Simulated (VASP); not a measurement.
Mg₃Sb₂ (a-la2o3): the formation energy from VASP (plane waves, PAW) at several levels of theory. The references are the elements' solids at the same level; no temperature or zero-point terms are added. Spin-orbit coupling is left out.

| level | formation energy (eV/atom) |
|---|---|
| LDA | -0.403 |
| PBE | -0.364 |

The cell of the LDA run:

```
CELL_PARAMETERS angstrom
      2.25032    -3.89767     0.00000
      2.25032     3.89767     0.00000
      0.00000     0.00000     7.10868
ATOMIC_POSITIONS crystal
  Mg 0.00000 0.00000 0.00000
  Mg 0.33333 0.66667 0.63261
  Mg 0.66667 0.33333 0.36739
  Sb 0.33333 0.66667 0.22419
  Sb 0.66667 0.33333 0.77581
```

Only levels that ran to the end are used. Left out are those held back, those with too coarse a band path, GW runs whose mesh misses a band edge, hybrids' fits of cells that aren't cubic and levels without matching references; a question may draw on a part of the rest.
